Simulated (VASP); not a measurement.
Method: PBEsol GGA, VASP's PBE PAW potentials (set 64) (plane waves; VASP 6.6.1).

Input for VASP

POSCAR:
```
HfS
1.0
  3.3523975287   0.0000000000   0.0000000000
 -1.6761987644   2.9032612323   0.0000000000
  0.0000000000   0.0000000000   3.4070966676
Hf S
1 1
Cart
  3.3523975287   0.0000000000   0.0000000000
  1.6762004405   0.9677527763   1.7035483338
```

KPOINTS:
```
K-points
0
gamma
  11 11 10
```

### INCAR
```
SYSTEM = HfS
PREC = Accurate
ENCUT = 400
EDIFF = 1E-6
NELM = 100
ALGO = Normal
LREAL = .FALSE.
LASPH = .TRUE.
ISMEAR = 1
SIGMA = 0.1
GGA = PS
LMAXMIX = 6
LWAVE = .FALSE.
LCHARG = .FALSE.
IBRION = 2
ISIF = 3
NSW = 60
EDIFFG = -0.01
```

POTCAR, in this order: Hf_pv S (PBE.64 set). Program: vasp_std.

Output

OSZICAR:
```
       N       E                     dE             d eps       ncg     rms          rms(c)
DAV:   1     0.392849483102E+02    0.39285E+02   -0.72769E+03  2304   0.101E+03
DAV:   2    -0.165580893632E+02   -0.55843E+02   -0.52679E+02  2908   0.212E+02
DAV:   3    -0.187225368492E+02   -0.21644E+01   -0.21420E+01  2996   0.348E+01
DAV:   4    -0.187479663919E+02   -0.25430E-01   -0.25405E-01  2748   0.439E+00
DAV:   5    -0.187484509417E+02   -0.48455E-03   -0.48434E-03  3060   0.506E-01    0.490E+01
DAV:   6    -0.182727445568E+02    0.47571E+00   -0.94931E-01  2732   0.675E+00    0.321E+01
DAV:   7    -0.182275476442E+02    0.45197E-01   -0.48334E-01  2896   0.536E+00    0.235E+00
DAV:   8    -0.182074637699E+02    0.20084E-01   -0.84910E-02  2660   0.216E+00    0.646E-01
DAV:   9    -0.182073599809E+02    0.10379E-03   -0.47573E-03  2932   0.602E-01    0.300E-01
DAV:  10    -0.182073612859E+02   -0.13050E-05   -0.97444E-05  2768   0.783E-02    0.538E-02
DAV:  11    -0.182073631471E+02   -0.18612E-05   -0.10863E-05  2980   0.237E-02    0.217E-02
DAV:  12    -0.182073623828E+02    0.76435E-06   -0.20550E-06  2624   0.117E-02
   1 F= -.18207362E+02 E0= -.18207440E+02  d E =-.182074E+02
```

### OUTCAR
```
------------------------ aborting loop because EDIFF is reached ----------------------------------------
  FORCE on cell =-STRESS in cart. coord.  units (eV):
  Direction    XX          YY          ZZ          XY          YZ          ZX
  --------------------------------------------------------------------------------------
  Total        0.0129837      0.0129837      0.0106924     -0.0000000      0.0000000      0.0000000
  in kB        0.6273103      0.6273102      0.5166067     -0.0000000      0.0000000      0.0000000
  external PRESSURE =       0.5904091 kB  Pullay stress =       0.0000000 kB
  volume of cell :       33.16
      direct lattice vectors                 reciprocal lattice vectors
     3.352397529  0.000000000  0.000000000     0.298293980  0.172220121  0.000000000
    -1.676198764  2.903261232  0.000000000     0.000000000  0.344440242  0.000000000
     0.000000000  0.000000000  3.407096668     0.000000000  0.000000000  0.293505027
  FREE ENERGIE OF THE ION-ELECTRON SYSTEM (eV)
  ---------------------------------------------------
  free  energy   TOTEN  =       -18.2073623828 eV

  energy  without entropy=      -18.2075948087  energy(sigma->0) =      -18.20743986

 reached required accuracy - stopping structural energy minimisation
```
(Selected blocks of OUTCAR.)

**OUTCAR**
```
 val. band max:        8.1869647393   @ k =   0.3636   0.2727   0.0000

 cond. band min:       8.3106229465   @ k =   0.3636   0.2727   0.0000


 Fermi energy:         8.2353756110

 k-point     1 :       0.0000    0.0000    0.0000
  band No.  band energies     occupation
      1     -23.0832      2.00000
      2     -22.7999      2.00000
      3     -22.7999      2.00000
      4      -8.2844      2.00000
      5       4.1355      2.00000
      6       4.1355      2.00000
      7       4.3445      2.00000
      8       4.9189      2.00000
      9       9.8970     -0.00000
     10      10.7980      0.00000
     11      10.7982      0.00000
     12      11.2191      0.00000

 k-point     2 :       0.0909    0.0000    0.0000
  band No.  band energies     occupation
      1     -23.0782      2.00000
      2     -22.8359      2.00000
      3     -22.8077      2.00000
      4      -8.1628      2.00000
      5       3.6034      2.00000
      6       4.1741      2.00000
      7       4.2078      2.00000
      8       5.1283      2.00000
      9      10.3438      0.00000
     10      10.6933      0.00000
     11      10.8756      0.00000
     12      10.9910      0.00000

 k-point     3 :       0.1818    0.0000    0.0000
  band No.  band energies     occupation
      1     -23.0647      2.00000
      2     -22.9313      2.00000
      3     -22.8286      2.00000
      4      -7.8223      2.00000
      5       2.5357      2.00000
      6       3.8763      2.00000
      7       4.2661      2.00000
      8       5.5586      2.00000
      9       9.7216     -0.00000
     10      10.4315      0.00000
     11      11.2928      0.00000
     12      11.3883      0.00000

 k-point     4 :       0.2727    0.0000    0.0000
  band No.  band energies     occupation
      1     -23.0531      2.00000
      2     -23.0470      2.00000
      3     -22.8558      2.00000
      4      -7.3351      2.00000
      5       1.4223      2.00000
      6       3.4993      2.00000
...
```

Unless said otherwise, spin-orbit coupling is left out, though it shifts the bands of the heavy elements here.

The structure comes from a computed database's HfS entry (P-6m2); how it stands against other phases isn't given here. It was relaxed first. The start is the result of an earlier pass.
